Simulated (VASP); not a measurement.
A convergence study with VASP on GaN (wurtzite): one setting is varied, all else stays as given below, so the limit is that of these other settings.

```yaml
crystal:
  lattice:
    - [1.59500, -2.76262, 0.00000]
    - [1.59500, 2.76262, 0.00000]
    - [0.00000, 0.00000, 5.19000]
  atoms:
    - { symbol: Ga, position: [0.66667, 0.33333, 0.50000] }
    - { symbol: Ga, position: [0.33333, 0.66667, 0.00000] }
    - { symbol: N, position: [0.66667, 0.33333, 0.87700] }
    - { symbol: N, position: [0.33333, 0.66667, 0.37700] }
```

These are PBEsol GGA, VASP's PBE PAW potentials (set 64) (plane waves; VASP) values and carry that method's errors. The tightest run used: 700 eV cut-off, 17×17×9 Γ-centred mesh, tetrahedra with Blöchl corrections, potentials Ga_d N.

**Question.** The settings run are 3×3×2 mesh; 4×4×2 mesh; 5×5×3 mesh; 6×6×3 mesh; 7×7×4 mesh; 8×8×4 mesh; 9×9×5 mesh; 10×10×6 mesh; 11×11×6 mesh; 12×12×7 mesh; 13×13×7 mesh; 14×14×8 mesh; 15×15×8 mesh; 16×16×9 mesh; 17×17×9 mesh. From which on does the energy per atom, with differences rounded to four decimals, stay less than 0.0050 eV/atom away from the tightest run?

**Answer.** From 6×6×3 mesh on: it is off by 0.0020 there and by less than that in any finer run, while 5×5×3 mesh is off by 0.0050, which is right at the limit and not below it.
```json
[
 {"setting": "3×3×2 mesh", "E (eV/atom)": "-6.4922", "pressure (GPa)": "-1.26", "irreducible k-points": "6", "difference judged (eV/atom)": "0.0775"},
 {"setting": "4×4×2 mesh", "E (eV/atom)": "-6.5525", "pressure (GPa)": "-1.48", "irreducible k-points": "8", "difference judged (eV/atom)": "0.0172"},
 {"setting": "5×5×3 mesh", "E (eV/atom)": "-6.5647", "pressure (GPa)": "-1.44", "irreducible k-points": "10", "difference judged (eV/atom)": "0.0050"},
 {"setting": "6×6×3 mesh", "E (eV/atom)": "-6.5677", "pressure (GPa)": "-1.42", "irreducible k-points": "14", "difference judged (eV/atom)": "0.0020"},
 {"setting": "7×7×4 mesh", "E (eV/atom)": "-6.5693", "pressure (GPa)": "-1.40", "irreducible k-points": "24", "difference judged (eV/atom)": "0.0004"},
 {"setting": "8×8×4 mesh", "E (eV/atom)": "-6.5695", "pressure (GPa)": "-1.40", "irreducible k-points": "30", "difference judged (eV/atom)": "0.0002"},
 {"setting": "9×9×5 mesh", "E (eV/atom)": "-6.5696", "pressure (GPa)": "-1.39", "irreducible k-points": "36", "difference judged (eV/atom)": "0.0001"},
 {"setting": "10×10×6 mesh", "E (eV/atom)": "-6.5697", "pressure (GPa)": "-1.38", "irreducible k-points": "56", "difference judged (eV/atom)": "0.0000"},
 {"setting": "11×11×6 mesh", "E (eV/atom)": "-6.5697", "pressure (GPa)": "-1.38", "irreducible k-points": "64", "difference judged (eV/atom)": "0.0000"},
 {"setting": "12×12×7 mesh", "E (eV/atom)": "-6.5697", "pressure (GPa)": "-1.38", "irreducible k-points": "76", "difference judged (eV/atom)": "0.0000"},
 {"setting": "13×13×7 mesh", "E (eV/atom)": "-6.5697", "pressure (GPa)": "-1.38", "irreducible k-points": "84", "difference judged (eV/atom)": "0.0000"},
 {"setting": "14×14×8 mesh", "E (eV/atom)": "-6.5697", "pressure (GPa)": "-1.38", "irreducible k-points": "120", "difference judged (eV/atom)": "0.0000"},
 {"setting": "15×15×8 mesh", "E (eV/atom)": "-6.5697", "pressure (GPa)": "-1.39", "irreducible k-points": "135", "difference judged (eV/atom)": "0.0000"},
 {"setting": "16×16×9 mesh", "E (eV/atom)": "-6.5697", "pressure (GPa)": "-1.38", "irreducible k-points": "150", "difference judged (eV/atom)": "0.0000"},
 {"setting": "17×17×9 mesh", "E (eV/atom)": "-6.5697", "pressure (GPa)": "-1.38", "irreducible k-points": "165", "difference judged (eV/atom)": "0.0000"}
]
```

The compound is GaN in the wurtzite structure. The cell was not relaxed at this level.
